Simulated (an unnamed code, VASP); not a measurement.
# CsSnH3: VASP beside the unnamed code

Wanted: the spread between two codes on one cell, functional and k mesh. The cell is generated by rule, not measured, and may not be a known phase. The cell is taken from a series of runs on this material, whose earlier steps may have relaxed, scaled, displaced or heated it; both programs get it as it stands.

Calculated with the unnamed code; plane waves, with VASP 6.6.1 beside it; PBEsol.

**1. The starting structure**

Symmetry: P4mm, No. 99, tetragonal system. Conventional cell: a = 4.260 Å, b = 4.260 Å, c = 5.038 Å, α = 90.00°, β = 90.00°, γ = 90.00°. Nearest to Cs lie 12 H at 3.15 to 3.32 Å. Sn has 5 H at 1.82 to 2.14 Å nearest. Nearest to H lie 2 Sn at 2.14 Å and 6 H at 2.69 to 3.01 Å and 4 Cs at 3.28 to 3.32 Å. Nearest to H lie 1 Sn at 1.82 Å and 4 H at 2.69 Å and 4 Cs at 3.15 Å. Farther neighbours are not listed.

**2. VASP: relaxation of cell and atoms, PBEsol, pair 1**

The relaxed volume is the usual yardstick between codes: in a stiff, nearly cubic crystal its relative difference is about their pressure difference at one cell divided by the bulk modulus.

Lines of VASP's logs that name or quote its potential files are left out.

The input, INCAR:

```
SYSTEM = CsSnH3
PREC = Accurate
ENCUT = 500
EDIFF = 1E-07
NELM = 120
ISMEAR = 1
SIGMA = 0.2
LREAL = .FALSE.
ALGO = Normal
GGA = PS
NBANDS = 19
LORBIT = 11
LWAVE = .FALSE.
LCHARG = .FALSE.
ISIF = 3
IBRION = 2
NSW = 80
EDIFFG = -0.005
LASPH = .TRUE.
GGA_COMPAT = .FALSE.
NELMIN = 4
KPAR = 2
```

The input, POSCAR:

```
CsSnH3
1.0
    4.2601480000      0.0000000000      0.0000000000
    0.0000000000      4.2601480000      0.0000000000
    0.0000000000      0.0000000000      5.0377280000
Cs Sn H
1 1 3
Direct
    0.0000000000      0.0000000000      0.9669394616
    0.5000000000      0.5000000000      0.5082005221
    0.5000000000      0.0000000000      0.4719800275
    0.5000000000      0.5000000000      0.1474984358
    0.0000000000      0.5000000000      0.4719800275
```

The input, KPOINTS:

```
Automatic mesh
0
Gamma
8 8 8
0 0 0
```

The projector-augmented-wave data sets are Cs_sv, Sn_d and H (PBE family, release 64).

Command:

```console
mpirun -np 2 vasp_std
```

Numbers of over 12 decimals in the logs are rounded to 6 here.

The log of the run:

```text
[banner, memory and clock lines left out]
running    2 mpi-ranks, on    1 nodes
 distrk:  each k-point on    1 cores,    2 groups
 distr:  one band on    1 cores,    1 groups

 POSCAR found type information on POSCAR CsSnH
 POSCAR found :  3 types and       5 ions
|                                                                             |
|               ----> ADVICE to this user running VASP <----                  |
|                                                                             |
|     You enforced a specific xc type in the INCAR file but a different       |
|     [... a line on the potential file left out ...]
|     I HOPE YOU KNOW WHAT YOU ARE DOING!                                     |
|                                                                             |

 LDA part: xc-table for (Slater+PW92), standard interpolation
 POSCAR, INCAR and KPOINTS ok, starting setup
 FFT: planning ... GRIDC
 FFT: planning ... GRID_SOFT
 FFT: planning ... GRID
 WAVECAR not read
 entering main loop
       N       E                     dE             d eps       ncg     rms          rms(c)
DAV:   1     0.184407280556E+03    0.18441E+03   -0.12299E+04  2864   0.147E+03
DAV:   2     0.600097040983E+01   -0.17841E+03   -0.17197E+03  3029   0.337E+02
DAV:   3    -0.152986438538E+02   -0.21300E+02   -0.21081E+02  3273   0.111E+02
DAV:   4    -0.160386030461E+02   -0.73996E+00   -0.73873E+00  3609   0.227E+01
DAV:   5    -0.160514183288E+02   -0.12815E-01   -0.12814E-01  3553   0.314E+00    0.473E+00
DAV:   6    -0.153992897667E+02    0.65213E+00   -0.58002E-01  3993   0.549E+00    0.236E+00
DAV:   7    -0.152106120486E+02    0.18868E+00   -0.78684E-01  3517   0.494E+00    0.566E-01
DAV:   8    -0.152192412309E+02   -0.86292E-02   -0.13247E-01  3209   0.237E+00    0.222E-01
DAV:   9    -0.152177432363E+02    0.14980E-02   -0.66277E-03  3806   0.734E-01    0.792E-02
DAV:  10    -0.152178428901E+02   -0.99654E-04   -0.10503E-03  3429   0.249E-01    0.420E-02
DAV:  11    -0.152178478767E+02   -0.49865E-05   -0.18250E-04  3801   0.982E-02    0.148E-02
DAV:  12    -0.152178427717E+02    0.51050E-05   -0.41427E-05  3487   0.351E-02    0.617E-03
DAV:  13    -0.152178428435E+02   -0.71818E-07   -0.36561E-06  3227   0.123E-02    0.121E-03
DAV:  14    -0.152178430045E+02   -0.16094E-06   -0.50558E-07  3649   0.457E-03    0.115E-03
DAV:  15    -0.152178429397E+02    0.64795E-07   -0.91189E-08  2487   0.169E-03
   1 F= -.15217843E+02 E0= -.15218123E+02  d E =-.152178E+02
 curvature:   0.00 expect dE= 0.000E+00 dE for cont linesearch  0.000E+00
 trial: gam= 0.00000 g(F)=  0.612E-05 g(S)=  0.448E-05 ort = 0.000E+00 (trialstep = 0.100E+01)
 search vector abs. value=  0.106E-04
 bond charge predicted
       N       E                     dE             d eps       ncg     rms          rms(c)
DAV:   1    -0.152178615500E+02   -0.18546E-04   -0.98497E-04  4163   0.267E-01    0.204E-02
DAV:   2    -0.152178518112E+02    0.97388E-05   -0.36315E-05  3730   0.635E-02    0.103E-02
DAV:   3    -0.152178482572E+02    0.35540E-05   -0.11118E-05  3819   0.375E-02    0.193E-03
DAV:   4    -0.152178484776E+02   -0.22044E-06   -0.10031E-06  3230   0.884E-03    0.110E-03
DAV:   5    -0.152178485934E+02   -0.11577E-06   -0.40919E-08  1749   0.182E-03    0.427E-04
DAV:   6    -0.152178486290E+02   -0.35560E-07   -0.15999E-08  1677   0.119E-03
   2 F= -.15217849E+02 E0= -.15218131E+02  d E =-.568929E-05
 trial-energy change:   -0.000006  1 .order   -0.000005   -0.000011   -0.000000
 step:   1.0100(harm=  1.0100)  dis= 0.00039  next Energy=   -15.217848 (dE=-0.535E-05)
 reached required accuracy - stopping structural energy minimisation
```

Hardware: 2 MPI ranks of AMD EPYC 9R14 (Zen 4), shared host.

OUTCAR, selected parts (step 2):

```text
ion  position               nearest neighbor table
   1  0.000  0.000  0.967-
   2  0.500  0.500  0.508-   4 1.82   3 2.14   5 2.14   3 2.14   5 2.14
   3  0.500  0.000  0.472-   2 2.14   2 2.14
   4  0.500  0.500  0.147-   2 1.82
   5  0.000  0.500  0.472-   2 2.14   2 2.14

  LATTYP: Found a simple tetragonal cell.
 ALAT       =     4.2601480000
 C/A-ratio  =     1.1825241752

 Subroutine GETGRP returns: Found  8 space group operations
 (whereof  8 operations were pure point group operations)

The static configuration has the point symmetry C_4v.

 Found     75 irreducible k-points:

   k-points           NKPTS =     75   k-points in BZ     NKDIM =     75   number of bands    NBANDS=     19

   dimension x,y,z NGX =    32 NGY =   32 NGZ =   40
   dimension x,y,z NGXF=    64 NGYF=   64 NGZF=   80

   ENCUT  =  500.0 eV  36.75 Ry    6.06 a.u.   7.77  7.77  9.18*2*pi/ulx,y,z

   NELECT =      26.0000    total number of electrons

 k-points in reciprocal lattice and weights: Automatic mesh
   0.00000000  0.00000000  0.00000000       0.002
   0.12500000  0.00000000  0.00000000       0.008
   0.25000000  0.00000000  0.00000000       0.008
   0.37500000  0.00000000  0.00000000       0.008
   0.50000000  0.00000000  0.00000000       0.004
   0.12500000  0.12500000  0.00000000       0.008
   0.25000000  0.12500000  0.00000000       0.016
   0.37500000  0.12500000  0.00000000       0.016
   0.50000000  0.12500000  0.00000000       0.008
[...]
0.50000000  0.37500000  0.50000000       0.008
   0.50000000  0.50000000  0.50000000       0.002

 average (electrostatic) potential at core
       1 -48.4113       2-103.1095       3 -32.2505       4 -32.7531       5 -32.2505

 E-fermi :   3.9821

 k-point     1 :       0.0000    0.0000    0.0000
  band No.  band energies     occupation
    ...
      9      -5.6015      2.00000
     10      -5.6015      2.00000
     11       0.4610      2.00000
     12       1.2690      2.00000
     13       3.1736      2.00000
     14       4.4489     -0.00471
     15       4.4489     -0.00471
     16       6.1032     -0.00000
     17       7.0343     -0.00000
     18       8.8575      0.00000
    ...

 k-point     2 :       0.1250    0.0000    0.0000
  band No.  band energies     occupation
    ...
      9      -5.5879      2.00000
     10      -5.3507      2.00000
     11       0.3856      2.00000
     12       0.8880      2.00000
     13       3.0565      2.00000
     14       4.4433     -0.00527
     15       4.4624     -0.00356
     16       6.9155     -0.00000
     17       7.3353     -0.00000
     18       8.5553      0.00000
    ...

 k-point     3 :       0.2500    0.0000    0.0000
  band No.  band energies     occupation
    ...
      9      -5.5547      2.00000
     10      -4.9321      2.00000
     11      -0.3842      2.00000
     12       0.5822      2.00000
     13       2.9855      2.00000
     14       4.4139     -0.00925
     15       4.9808     -0.00000
     16       6.9168     -0.00000
     17       8.3126      0.00000
     18       8.5055      0.00000
    ...

  Total        0.0019727      0.0019727     -0.0015494      0.0000000      0.0000000      0.0000000
  in kB        0.0345775      0.0345775     -0.0271576      0.0000000      0.0000000      0.0000000
  external PRESSURE =       0.0139992 kB  Pullay stress =       0.0000000 kB

  energy-cutoff  :      500.00
  volume of cell :       91.41
      direct lattice vectors                 reciprocal lattice vectors
     4.260081300  0.000000000  0.000000000     0.234737304  0.000000000  0.000000000
     0.000000000  4.260081300  0.000000000     0.000000000  0.234737304 -0.000000000
     0.000000000  0.000000000  5.036686188     0.000000000 -0.000000000  0.198543241

 POSITION                                       TOTAL-FORCE (eV/Angst)
 -----------------------------------------------------------------------------------
      0.00000      4.26008      4.87032        -0.000000      0.000000      0.002201
      2.13004      2.13004      2.55933         0.000000      0.000000      0.003068
      2.13004      4.26008      2.37711        -0.000000     -0.000000     -0.002543
      2.13004      2.13004      0.74329        -0.000000     -0.000000     -0.000184
      0.00000      2.13004      2.37711        -0.000000     -0.000000     -0.002543
 -----------------------------------------------------------------------------------
    total drift:                                0.000000     -0.000000      0.000287

  FREE ENERGIE OF THE ION-ELECTRON SYSTEM (eV)
  ---------------------------------------------------
  free  energy   TOTEN  =       -15.2178486290 eV

  energy  without entropy=      -15.2186948742  energy(sigma->0) =      -15.21813071

 reached required accuracy - stopping structural energy minimisation

 total charge
# of ion       s       p       d       tot
------------------------------------------
    1        1.845   4.675   0.047   6.568
    2        1.239   1.050  10.016  12.305
    3        0.483   0.007   0.000   0.489
    4        0.510   0.008   0.000   0.517
    5        0.483   0.007   0.000   0.489
--------------------------------------------------
tot          4.559   5.746  10.063  20.369

[... 3 further parts left out ...]
```

**3. The unnamed code: relaxation of cell and atoms, PBEsol, pair 1**

The unnamed code runs on its default PAW (the set named soft_2) files.

The same cell, functional, mesh and smearing now go to the unnamed code, which takes its cutoff from its data sets.

The input, input.yaml:

```yaml
crystal:
  lattice:
    - [4.2601480686, 0.0, 0.0]
    - [0.0, 4.2601480686, 0.0]
    - [0.0, 0.0, 5.0377276732]
  atoms:
    - { symbol: Cs, position: [0.0, 0.0, 0.9669395956] }
    - { symbol: Sn, position: [0.5, 0.5, 0.5082004615] }
    - { symbol: H, position: [0.5, 0.0, 0.4719801069] }
    - { symbol: H, position: [0.5, 0.5, 0.1474985278] }
    - { symbol: H, position: [0.0, 0.5, 0.4719801069] }
kpoints:
  mp_grid: { grid: [8, 8, 8] }
hamiltonian:
  xc: pbesol
scf:
  occupations: { method: methfessel_paxton, width: 0.2 }
output:
  forces: true
  stress: true
  eigenvalues: true
relax:
  adjacent_minimum: "off"
  f_tol: 0.001
  max_steps: 60
  cell: { stress_tol: 0.01 }
```

Command:

```console
dft run input.yaml --threads 8 --pin off --max-ram 14336MiB --backend cpu --events-out ev --progress --plain --runs-dir out
```

The log of the run:

```text
Engine: dft, aarch64-unknown-linux-gnu
Pseudopotentials: kind: paw
Pseudopotential: Cs, paw, valence charge 9, recommended cutoff 420 eV (normal), Cs.paw
Pseudopotential: Sn, paw, valence charge 14, recommended cutoff 420 eV (normal), Sn.paw
Pseudopotential: H, paw, valence charge 1, recommended cutoff 420 eV (normal), H.paw
Functional definition: PBEsol
  exchange = pbesol_x
  correlation = pbesol_c
Crystal: 5 atoms, lattice volume = 91.429 Å³
Basis set: ecut = 420 eV, 1721 PW (Γ), exchange–correlation on 60×60×72 points (8 copies of the dense FFT grid, shifted against one another)
Bands: 18, of which v1, the nominal top of the filled ones, is band 13 counted from 1 (12 counted from 0)
Symmetry: 8 space group operations
Space group: P4mm (ITA 99), of the structure as read, at distance tolerance 4.5e-5 Å
k-points: 75 of 512 (time reversal used)
Non-local potential: Cs, projectors of the file, l = 0: 3, l = 1: 2, l = 2: 2, l = 3: 2
Non-local potential: Sn, projectors of the file, l = 0: 2, l = 1: 2, l = 2: 2, l = 3: 2
Non-local potential: H, projectors of the file, l = 0: 2, l = 1: 1
PAW form: soft (Blöchl's): semilocal exchange-correlation on the pseudo side does not see the compensation charge
PAW frozen core: Cs, regenerated for the run's functional, and the local potential with it (the file was generated under x = pbe(κ = 0.804, μ = 0.219515), c = pbe(β = 0.066725))
PAW frozen core: Sn, regenerated for the run's functional, and the local potential with it (the file was generated under x = pbe(κ = 0.804, μ = 0.219515), c = pbe(β = 0.066725))
PAW one-centre angular grid: Cs, 194 points (default); XC on 64 Gauss nodes
PAW one-centre angular grid: Sn, 590 points (default); XC on 64 Gauss nodes
PAW one-centre angular grid: H, 110 points (default); XC on 64 Gauss nodes
Initial density: superposition of atomic densities (neutral atoms: chi_scale 0, normalization atom), corrected by the library's trained network
Initial wavefunctions: pseudopotential atomic-orbital guess
Functional: x = pbesol(κ = 0.804, μ = 0.123457), c = pbesol(β = 0.046)
SCF iter   1: F=—  HF=-11582.675782 eV  |F-HF|=—  |Δ(HF+E_count)|=         —  Δρ=6.06e-3  dr2=3.78e-2  ethr=1.77e-3  ⟨swp⟩=6.3  Hψ=7096  notcnv=0
preconditioner: auto → Kerker (q_TF=auto, 2.212 Å⁻¹)  [metal: Δε(μ)=0.061 eV  Ē_g=9.943 eV  σ=0.200 eV  W_gap=0.25  n_scr=18 (ndim 8)  ℏωp=14.5 eV  f_vac=0.001  D(μ)=0.20/eV (n_scr^D=0)]
SCF iter   2: F=—  HF=-11582.666160 eV  |F-HF|=—  |Δ(HF+E_count)|=   9.62e-3  S|Δr|=    0.00e0  Δρ=3.10e-3  dr2=1.28e-2  ethr=1.45e-4  ⟨swp⟩=1.0  Hψ=1951  notcnv=0
SCF iter   3: F=—  HF=-11582.662435 eV  |F-HF|=—  |Δ(HF+E_count)|=   3.73e-3  S|Δr|=    0.00e0  Δρ=6.65e-4  dr2=8.28e-4  ethr=4.93e-5  ⟨swp⟩=3.0  Hψ=2241  notcnv=0
SCF iter   4: F=—  HF=-11582.662317 eV  |F-HF|=—  |Δ(HF+E_count)|=   1.18e-4  S|Δr|=    0.00e0  Δρ=3.10e-4  dr2=1.82e-4  ethr=3.19e-6  ⟨swp⟩=2.0  Hψ=2247  notcnv=0
SCF iter   5: F=—  HF=-11582.662273 eV  |F-HF|=—  |Δ(HF+E_count)|=   4.34e-5  S|Δr|=    0.00e0  Δρ=1.02e-4  dr2=2.20e-5  ethr=7.01e-7  ⟨swp⟩=2.3  Hψ=2142  notcnv=0
SCF iter   6: F=—  HF=-11582.662273 eV  |F-HF|=—  |Δ(HF+E_count)|=   3.53e-7  S|Δr|=    0.00e0  Δρ=3.49e-5  dr2=2.09e-6  ethr=8.45e-8  ⟨swp⟩=2.7  Hψ=2201  notcnv=0
SCF iter   7: F=—  HF=-11582.662273 eV  |F-HF|=—  |Δ(HF+E_count)|=   4.44e-7  S|Δr|=    0.00e0  Δρ=7.84e-6  dr2=1.20e-7  ethr=8.02e-9  ⟨swp⟩=2.0  Hψ=1900  notcnv=0
SCF iter   8: F=-11582.662273 eV  HF=-11582.662273 eV  |F-HF|=2.88e-9  |Δ(HF+E_count)|=   6.22e-9  S|Δr|=    0.00e0  Δρ=2.44e-6  dr2=1.70e-8  ethr=3.85e-10  ⟨swp⟩=7.8  Hψ=7007  notcnv=0
SCF 1 converged in 8 iterations: F = -11582.662273 eV  dr2 = 1.70e-8
  greatest PAW one-centre occupation: 0.992 electrons in one spin orbital (limit 2), on the Sn atom at site 1 (counted from 0), in its partial waves of l = 2
relax step   1: F+E_penalty+E_count = -11582.66227330 eV  Δ(F+E_penalty+E_count) = +0.000e0 eV  max|allowed force component| = 1.035e-3 eV/Å  Δτ_max = 0.0000 Å  P = +0.003 GPa  Ω = 91.429 Å³  (8 SCF iters, dr2 threshold 1.00e-7 eV, accepted)
[...]
relax step   2: F+E_penalty+E_count = -11582.66226886 eV  Δ(F+E_penalty+E_count) = +4.436e-6 eV  max|allowed force component| = 1.059e-3 eV/Å  Δτ_max = 0.0003 Å  P = -0.000 GPa  Ω = 91.441 Å³  energy of the carried Pulay correction = -5.098e-6 eV  (4 SCF iters, dr2 threshold 3.29e-10 eV, accepted)
[...]
relax step   3: F+E_penalty+E_count = -11582.66226572 eV  Δ(F+E_penalty+E_count) = +3.147e-6 eV  max|allowed force component| = 6.732e-4 eV/Å  Δτ_max = 0.0003 Å  P = -0.001 GPa  Ω = 91.449 Å³  energy of the carried Pulay correction = -8.262e-6 eV  (6 SCF iters, dr2 threshold 7.01e-11 eV, accepted)
[...]
relax step   4: F+E_penalty+E_count = -11582.66227033 eV  Δ(F+E_penalty+E_count) = -4.611e-6 eV  max|allowed force component| = 6.799e-4 eV/Å  Δτ_max = 0.0000 Å  P = -0.001 GPa  Ω = 91.449 Å³  stress off target by 9.45e-3 GPa  SCF on the basis re-selected at this cell (its energy is not comparable with the rows above)  (8 SCF iters)
basis re-selected at this cell: Δ(F+E_penalty+E_count) = -4.611e-6 eV, ΔP = +0.000 GPa vs the last step (what re-selecting the basis moved, of the pressure what is left beyond the Pulay correction that the steps carried, after the strain that the cell walked since its last selection, with what the two solves' SCF thresholds leave and, on support functions, any second-order correction that the steps lacked; it is no m [...]
SCF converged after 8 iterations
Stability not checked: this state was not tested for a lower state beside it, because cold or Methfessel-Paxton smearing, or corrected tetrahedra, fill the levels in a way that the test cannot read (fill_not_monotonic; see scf.lower_state_search)
Free energy (F): -11582.662270 eV
Harris-Foulkes:  -11582.662270 eV  (|F-HF|=0.00e0)
Internal energy: -11582.663127 eV  (E = F + TS)
E sigma→0 (E₀):  -11582.662484 eV
Entropy (-TS):   0.000856 eV (0.171 meV/atom)
Fermi energy:    7.107649 eV
--- Per-component energies (eV) ---
  E_band       = -177.240698
  E_kinetic    = 368.687638
  E_local      = -1454.910587  (includes V_loc(G=0)·N_el)
  E_nonlocal   = 4.632949
  E_hartree    = 769.877653
  E_xc         = -578.564153
  E_vxc        = -257.774948  (∫ρ·V_xc dr)
  E_paw        = -9049.644104  (= ΣΔE_a)
  E_vpaw       = -377.627747  (= ΣTr[D̂ρ^β])
  E_aug_tail   = -0.003301  (compensation charges beyond the density's cutoff)
  E_ewald      = -1643.168220
  E_core_change = 0.429000  (= ΣΔE_core)
  E_smearing   = 0.000856  (= −TS)
  E_closure    = -0.000000  (closes the sum)
  Σ components = -11582.662270   (vs F -11582.662270, Δ=0.00e0)
--- Forces (eV/Å), atoms counted from 1 ---
  atom   1  Cs    -0.00000000    -0.00000000    -0.00039335
  atom   2  Sn     0.00000000     0.00000000     0.00067989
  atom   3  H      0.00000000    -0.00000000    -0.00035802
  atom   4  H      0.00000000     0.00000000     0.00042965
  atom   5  H     -0.00000000     0.00000000    -0.00035802
  max |Σ_I F_I| component: 1.48e-7 eV/Å
--- Stress (GPa, compression-positive) ---
        0.003572       0.000000      -0.000000
        0.000000       0.003572      -0.000000
       -0.000000      -0.000000      -0.009451
  P = ⅓ Tr σ = -0.0008 GPa (-0.008 kbar)
--- Band table (eV; the first three rows and the last of 75) ---
  k-point 0: bands = [... 9 lower, -2.4655, 3.5876, 4.3937, 6.2863, 7.5600, 7.5600, 9.2302, 10.1631, ... 1 higher]
  k-point 1: bands = [... 9 lower, -2.2775, 3.3304, 4.4199, 6.4430, 7.4836, 7.4836, 9.5656, 9.9339, ... 1 higher]
  k-point 2: bands = [... 9 lower, -1.7863, 2.7695, 4.4866, 6.8308, 7.3116, 7.3116, 9.4763, 10.3281, ... 1 higher]
  k-point 74: bands = [... 9 lower, -0.5707, 1.4563, 1.4563, 2.6355, 10.3880, 11.4649, 11.4649, 12.2261, ... 1 higher]
--- Relaxed structure (3 steps of the walk, 3 accepted, 1 SCFs on fresh bases) ---
  F+E_penalty+E_count = -11582.66227033 eV   max|allowed force component| = 6.799e-4 eV/Å   (the final SCF, on the basis selected at the relaxed cell)
  cell:  # Å, volume = 91.4486 Å³
    - [4.259869, 0.0, 0]
    - [0.0, 4.259869, 0.0]
    - [0, 0.0, 5.039465]
  atoms:
    - { symbol: Cs, position: [0, 0.0, 0.966929] }
    - { symbol: Sn, position: [0.5, 0.5, 0.508164] }
    - { symbol: H, position: [0.5, 0.0, 0.471978] }
    - { symbol: H, position: [0.5, 0.5, 0.147550] }
    - { symbol: H, position: [0, 0.5, 0.471978] }
```

Elapsed: 6.1 s, on 8 threads of Arm Neoverse V2, shared host; peak memory 0.51 GiB.

**4. Differences**

Known differences besides the potentials themselves: the cutoff is 420 eV in the unnamed code and 500 eV in VASP; the unnamed code makes its cores anew for this functional, VASP keeps those of its PBE data sets; the unnamed code adds a Pulay correction to the stress that steers its cell, VASP none. Total energies have different zeros and are not compared.

The two programs side by side:

| quantity | unnamed code | VASP | difference |
| --- | --- | --- | --- |
| volume (Å³) | 91.45 | 91.41 | +0.05 % |
| edge a after relaxation, in the typed setting (Å) | 4.260 | 4.260 | +0.00 % |
| edge c after relaxation, in the typed setting (Å) | 5.040 | 5.037 | +0.06 % |

(Part 1 of 2 ends here.)

[Lines on the potential files, build, host, timing and source positions are cut from VASP's logs without a mark.]

[Logs are printed without paths, hosts, clocks, repeated set-up lines and the standing remarks that a program may print on its own settings, such as how far it seeks lower states.]

[Hosts, paths, dates, database ids (printed as entryN), source tags and the programs' standing remarks are cut or masked in the printed files.]

[VASP runs that did not converge can be left out without a line of their own.]
